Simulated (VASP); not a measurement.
Method: vdW-DF2, VASP's PBE PAW potentials (set 64) (plane waves; VASP).

The input files of a VASP run:

INCAR:
```
! general
SYSTEM   = Cd
PREC     = Accurate
ENCUT    = 520   ! plane-wave cut-off (eV)
LREAL    = .FALSE.
LASPH    = .TRUE.   ! aspherical one-centre terms
ICHARG   = 11   ! fixed density

! electronic loop
EDIFF    = 1E-7
NELM     = 100   ! most electronic steps
ALGO     = Normal
LMAXMIX  = 4   ! l cut-off of mixed one-centre charges

! smearing
ISMEAR   = 0
SIGMA    = 0.05   ! width (eV)

! functional
GGA      = ML
LUSE_VDW = .TRUE.
AGGAC    = 0.0
ZAB_VDW  = -1.8867

! output
LWAVE    = .FALSE.
LCHARG   = .FALSE.
LORBIT   = 11
```

### POSCAR
```
Cd
1
    1.7586025912    -3.0459895056     0.0000000000
    1.7586025912     3.0459895056     0.0000000000
    0.0000000000     0.0000000000     5.8272367533
Cd
2
Direct
  0.3333330000   0.6666670000   0.2500000000
  0.6666670000   0.3333330000   0.7500000000
```

### KPOINTS
```
k-points along high-symmetry lines
10
Line-mode
Reciprocal
  0.000000   0.000000   0.000000 ! GAMMA
 -0.000000   0.500000   0.000000 ! M

 -0.000000   0.500000   0.000000 ! M
 -0.333333   0.666667   0.000000 ! K

 -0.333333   0.666667   0.000000 ! K
  0.000000   0.000000   0.000000 ! GAMMA

  0.000000   0.000000   0.000000 ! GAMMA
  0.000000   0.000000   0.500000 ! A

  0.000000   0.000000   0.500000 ! A
 -0.000000   0.500000   0.500000 ! L

 -0.000000   0.500000   0.500000 ! L
 -0.333333   0.666667   0.500000 ! H

 -0.333333   0.666667   0.500000 ! H
  0.000000   0.000000   0.500000 ! A

 -0.000000   0.500000   0.500000 ! L
 -0.000000   0.500000   0.000000 ! M

 -0.333333   0.666667   0.500000 ! H
 -0.333333   0.666667   0.000000 ! K
```

POTCAR, in this order: Cd (PBE.64 set). Program: vasp_std. Read from the step before: CHGCAR.

Output

OSZICAR:
```
       N       E                     dE             d eps       ncg     rms          rms(c)
DAV:   1     0.164121616098E+03    0.16412E+03   -0.12733E+04  2888   0.141E+03
DAV:   2     0.965627232716E+01   -0.15447E+03   -0.15061E+03  2936   0.351E+02
DAV:   3     0.586786532322E+01   -0.37884E+01   -0.37750E+01  3592   0.630E+01
DAV:   4     0.586201563214E+01   -0.58497E-02   -0.58496E-02  3328   0.237E+00
DAV:   5     0.586198998502E+01   -0.25647E-04   -0.25647E-04  3504   0.134E-01
DAV:   6     0.586198979922E+01   -0.18580E-06   -0.18585E-06  3400   0.107E-02
DAV:   7     0.586198979764E+01   -0.15816E-08   -0.15410E-08  2624   0.954E-04
   1 F= 0.58619898E+01 E0= 0.58630952E+01  d E =-.221072E-02
```

**OUTCAR**
```
 val. band max:        0.3843215811   @ k =  -0.2963   0.6481   0.5000

 cond. band min:       0.4218609911   @ k =  -0.3333   0.6667   0.4444



 k-point     1 :       0.0000    0.0000    0.0000
  band No.  band energies     occupation
      1      -7.9047      2.00000
      2      -7.7773      2.00000
      3      -7.7334      2.00000
      4      -7.7334      2.00000
      5      -7.6983      2.00000
      6      -7.6983      2.00000
      7      -7.6188      2.00000
      8      -7.6188      2.00000
      9      -7.4117      2.00000
     10      -7.4117      2.00000
     11      -5.7688      2.00000
     12      -1.2421      2.00000
     13      -0.2254      2.00000
     14      10.1602      0.00000
     15      10.1602      0.00000
     16      11.7586      0.00000

 k-point     2 :       0.0000    0.0556    0.0000
  band No.  band energies     occupation
      1      -7.8964      2.00000
      2      -7.7794      2.00000
      3      -7.7286      2.00000
      4      -7.7230      2.00000
      5      -7.6995      2.00000
      6      -7.6885      2.00000
      7      -7.6251      2.00000
      8      -7.6233      2.00000
      9      -7.4220      2.00000
     10      -7.4102      2.00000
     11      -5.7152      2.00000
     12      -1.2011      2.00000
     13      -0.1582      2.00000
     14       9.4825      0.00000
     15       9.8464      0.00000
     16      11.4856      0.00000

 k-point     3 :       0.0000    0.1111    0.0000
  band No.  band energies     occupation
      1      -7.8781      2.00000
      2      -7.7848      2.00000
      3      -7.7176      2.00000
      4      -7.6969      2.00000
      5      -7.6928      2.00000
      6      -7.6603      2.00000
      7      -7.6441      2.00000
      8      -7.6357      2.00000
      9      -7.4498      2.00000
     10      -7.4063      2.00000
     11      -5.5528      2.00000
     12      -1.0766      2.00000
     13       0.0406      2.00000
     14       8.1291      0.00000
...
```

The density is held fixed in this step, so its total energy and stress have no physical meaning.

The compound is Cd in the hcp structure. It was relaxed first, which changed the volume by +44 %, so these bands belong to a crystal far more expanded than real cadmium. It is a metal: the two band edges in the OUTCAR are only the highest filled and lowest empty states among the k-points of the path, not the edges of a gap.
